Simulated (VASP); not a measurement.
VASP runs on YN (rock salt with displaced atoms, space group P1) share one base input (PBE GGA, plane waves, VASP's PBE PAW potentials (set 64)) and change the settings named in each case.

**KPOINTS**
```
kpoints
0
gamma
7 7 7
0 0 0
```

**INCAR**
```
SYSTEM=YN
PREC=Accurate; ENCUT=400; LREAL=.False.
LASPH=.True.
EDIFF=1E-6; NELM=100; ALGO=Normal
LMAXMIX=4
ISMEAR=-1; SIGMA=0.05
GGA=PE
ISIF=2
LWAVE=.False.; LCHARG=.False.
```

### POSCAR
```
YN
1
    0.0000000000     2.4400000000     2.4400000000
    2.4400000000     0.0000000000     2.4400000000
    2.4400000000     2.4400000000     0.0000000000
Y N
1 1
Direct
 -0.0173910000   0.0022720000   0.0106980000
  0.5173910000   0.4977280000   0.4893020000
```

POTCAR, in this order: Y_sv N (PBE.64 set). Program: vasp_std.

```csv
change,E(σ→0) (eV/atom),pressure (GPa),largest force (eV/Å)
base run,-9.1095,0.42,0.185
GGA = PS,-9.5606,-4.62,0.164
"GGA_COMPAT = .FALSE., LNONCOLLINEAR = .TRUE., LSORBIT = .TRUE., MAGMOM = 0.0 0.0 0.0 0.0 0.0 0.0, program vasp_ncl",-9.1331,0.43,0.184
KPOINTS 8×8×8 Γ-centred mesh,-9.1100,0.40,0.198
```
 Energies of different potentials or functionals have different zeros.  At this cut-off the pressure may carry a Pulay error.

The structure is a typed YN crystal. The cell was not relaxed at this level, its atoms were moved at random.
